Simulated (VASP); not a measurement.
Data:

```
CELL_PARAMETERS angstrom
      7.89216     0.00000     0.00000
      0.00000     7.89216     0.00000
      0.00000     0.00000    11.83823
ATOMIC_POSITIONS crystal
  Sr 0.00732 0.99731 0.00918
  Sr 0.00654 0.99537 0.33181
  Sr 0.00449 0.99742 0.68373
  Sr 0.00930 0.49643 0.00878
  Sr 0.00535 0.49833 0.33696
  Sr 0.00683 0.49474 0.67701
  Sr 0.50531 0.99716 0.00856
  Sr 0.51689 0.99589 0.33441
  Sr 0.51418 0.99896 0.68127
  Sr 0.50334 0.49651 0.00882
  Sr 0.51279 0.49782 0.34142
  Sr 0.50954 0.49647 0.67306
  Ti 0.25907 0.24640 0.17878
  Ti 0.25691 0.23715 0.50906
  Ti 0.26054 0.24421 0.84440
  Ti 0.25944 0.74320 0.17859
  Ti 0.25970 0.76429 0.51094
  Ti 0.26091 0.74340 0.84556
  Ti 0.76021 0.24542 0.17731
  Ti 0.76247 0.24573 0.50975
  Ti 0.76012 0.24487 0.84614
  Ti 0.76069 0.74422 0.17754
  Ti 0.76377 0.74645 0.51065
  Ti 0.76027 0.74227 0.84705
  O  0.23864 0.00137 0.16463
  O  0.99848 0.25223 0.15745
  O  0.24730 0.24761 0.99685
  O  0.23699 0.00173 0.49157
  O  0.99801 0.27125 0.49124
  O  0.24667 0.26066 0.33317
  O  0.24260 0.00186 0.82020
  O  0.99681 0.25379 0.82536
  O  0.24419 0.25611 0.66066
  O  0.23799 0.50121 0.15501
  O  0.99945 0.75672 0.15781
  O  0.24625 0.75335 0.00015
  O  0.99993 0.73601 0.49023
  O  0.24449 0.74089 0.33561
  O  0.24111 0.50200 0.82533
  O  0.99666 0.75620 0.82568
  O  0.24577 0.74587 0.66223
  O  0.73896 0.00247 0.15675
  O  0.49599 0.25223 0.15734
  O  0.74612 0.25447 0.99822
  O  0.73675 0.00088 0.49115
  O  0.49022 0.26558 0.49352
  O  0.74510 0.24923 0.33084
  O  0.74154 0.00217 0.82765
  O  0.49706 0.25413 0.82294
  O  0.75101 0.24888 0.66274
  O  0.73881 0.50162 0.15923
  O  0.49711 0.75701 0.15886
  O  0.74583 0.75035 0.00051
  O  0.73366 0.50352 0.49337
  O  0.48962 0.74076 0.48911
  O  0.74900 0.75574 0.33258
  O  0.74042 0.50279 0.82330
  O  0.49790 0.75654 0.82504
  O  0.74853 0.75638 0.66460
  F  0.24033 0.50106 0.49381
```

Level of theory: PBE GGA, VASP's PBE PAW potentials (set 64) (plane waves; VASP). Numerical set-up: PREC = Normal, LREAL = Auto, ISYM = 0, EDIFF = 1E-5, 400 eV cut-off, 1×1×1 Γ-centred mesh, Gaussian smearing of 0.050 eV, potentials Sr_sv Ti O F. Starting moments (MAGMOM): 60*0.0167. The cell's moment is fixed (NUPDOWN = 1).

The supercell is sampled at Γ alone, which is coarse: total energies, pressure and levels can be off, energies of defects by several tenths of an eV.

The ions are relaxed. Give the cell that the relaxation ends in.

```
CELL_PARAMETERS angstrom
      7.89216     0.00000     0.00000
      0.00000     7.89216     0.00000
      0.00000     0.00000    11.83823
ATOMIC_POSITIONS crystal
  Sr 0.00614 0.98905 0.00857
  Sr 0.99906 0.99128 0.34399
  Sr 0.99789 0.99678 0.67454
  Sr 0.01153 0.49264 0.00567
  Sr 0.99986 0.49412 0.34203
  Sr 0.00240 0.49588 0.67425
  Sr 0.51182 0.99394 0.00688
  Sr 0.51362 0.99378 0.34215
  Sr 0.51115 0.99615 0.67341
  Sr 0.50451 0.48756 0.00580
  Sr 0.51053 0.49263 0.34180
  Sr 0.50787 0.49766 0.67214
  Ti 0.25772 0.23450 0.17850
  Ti 0.25420 0.23726 0.51063
  Ti 0.26054 0.23671 0.84184
  Ti 0.26333 0.74001 0.17749
  Ti 0.25287 0.75869 0.51114
  Ti 0.26126 0.74115 0.84397
  Ti 0.76408 0.24068 0.17565
  Ti 0.75341 0.24598 0.51105
  Ti 0.76112 0.24020 0.84392
  Ti 0.75909 0.73490 0.17555
  Ti 0.75482 0.74678 0.51105
  Ti 0.76035 0.73820 0.84392
  O  0.20664 0.00419 0.17328
  O  0.99578 0.28926 0.16301
  O  0.24038 0.22980 0.99594
  O  0.25286 0.99887 0.50540
  O  0.00241 0.25120 0.49150
  O  0.25006 0.26236 0.33223
  O  0.25224 0.00692 0.80600
  O  0.99625 0.25313 0.82218
  O  0.25158 0.28008 0.66235
  O  0.26352 0.50679 0.14941
  O  0.99371 0.73443 0.15394
  O  0.25594 0.77817 0.99679
  O  0.00224 0.74584 0.49001
  O  0.24420 0.74173 0.33171
  O  0.22790 0.50737 0.84144
  O  0.99516 0.77843 0.83244
  O  0.24216 0.72703 0.66353
  O  0.76331 0.00583 0.15388
  O  0.49229 0.23422 0.15650
  O  0.75242 0.26761 0.99718
  O  0.74898 0.99966 0.48988
  O  0.49849 0.25456 0.48982
  O  0.74701 0.24734 0.32883
  O  0.72798 0.00666 0.83383
  O  0.49522 0.27699 0.83018
  O  0.74344 0.24370 0.66536
  O  0.70820 0.50381 0.16716
  O  0.49400 0.79069 0.16623
  O  0.73526 0.74093 0.99748
  O  0.75198 0.49922 0.49210
  O  0.49814 0.74212 0.49080
  O  0.75213 0.75681 0.32881
  O  0.75232 0.50619 0.81724
  O  0.49599 0.75402 0.82108
  O  0.75254 0.76252 0.66528
  F  0.24936 0.49973 0.48678
``` The cell ends with 1.00 μB, on the first 30 sites 0.00 0.00 0.00 0.00 0.00 0.00 0.00 0.00 0.00 0.00 0.00 0.00 0.00 0.27 0.00 0.00 0.29 0.00 0.00 0.26 0.00 0.00 0.27 0.00 0.00 0.00 0.00 -0.02 -0.02 0.00 μB.

How much energy does the relaxation gain?

The energy (σ→0) changes by -7.9 meV/atom, in 92 ionic steps.

The cell is a supercell with a defect, built from SrTiO3 (cubic perovskite, the ideal cubic form; the compound distorts at low or room temperature): F_O.
